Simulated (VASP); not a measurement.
Level of theory: PBEsol GGA, VASP's PBE PAW potentials (set 64) (plane waves; VASP 6.6.1).

VASP ran on this input.

KPOINTS:
```
K-points
0
gamma
 12 12 12
```

INCAR:
```
SYSTEM = CoGa
PREC = Accurate
ENCUT = 480
EDIFF = 1E-7
NELM = 100
ALGO = Normal
LREAL = .FALSE.
LASPH = .TRUE.
ISMEAR = 1
SIGMA = 0.1
GGA = PS
LMAXMIX = 4
LWAVE = .FALSE.
LCHARG = .FALSE.
ISIF = 3
IBRION = 2
NSW = 40
EDIFFG = -0.01
PSTRESS = 100
```

POSCAR:
```
CoGa
1.0
  2.7987894148   0.0000000000   0.0000000000
  0.0000000000   2.7987894148   0.0000000000
  0.0000000000   0.0000000000   2.7987894148
Ga Co
1 1
Cartesian
  1.3993947074   1.3993947074   1.3993947074
  0.0000000000   0.0000000000   0.0000000000
```

POTCAR, in this order: Ga_d Co (PBE.64 set). Program: vasp_std.

**Question.** What does the run give for the energy per atom (σ→0), volume per atom, band gap (on the k-mesh)?

**Answer.** 
The energy per atom (σ→0) is -5.872 eV/atom. The band gap (on the k-mesh) comes out as none (metal, semimetal or under 0.01 eV). The volume per atom is 10.95 Å³/atom.

### OSZICAR
```
...
       N       E                     dE             d eps       ncg     rms          rms(c)
DAV:   1    -0.117443247223E+02   -0.14982E-02   -0.30388E-03  2569   0.110E+00    0.112E-01
DAV:   2    -0.117442653151E+02    0.59407E-04   -0.19678E-03  2578   0.696E-01    0.867E-02
DAV:   3    -0.117441211865E+02    0.14413E-03   -0.83641E-04  2677   0.460E-01    0.345E-02
DAV:   4    -0.117440993834E+02    0.21803E-04   -0.44019E-05  3312   0.105E-01    0.638E-03
DAV:   5    -0.117440972519E+02    0.21315E-05   -0.25891E-06  3452   0.288E-02    0.134E-03
DAV:   6    -0.117440972570E+02   -0.50877E-08   -0.93508E-08  1809   0.527E-03
   3 F= -.10376756E+02 E0= -.10376912E+02  d E =-.904799E-05
```

The compound is CoGa in the CsCl type structure. This run relaxes it under an external pressure of 10 GPa. F and E0 in the last line of OSZICAR therefore include the PV term (they are enthalpies per cell), while the energy per atom in the answer leaves it out. Symmetry was kept, so distortions that lower it aren't found. The run is not spin-polarised, so no magnetic state was tried.
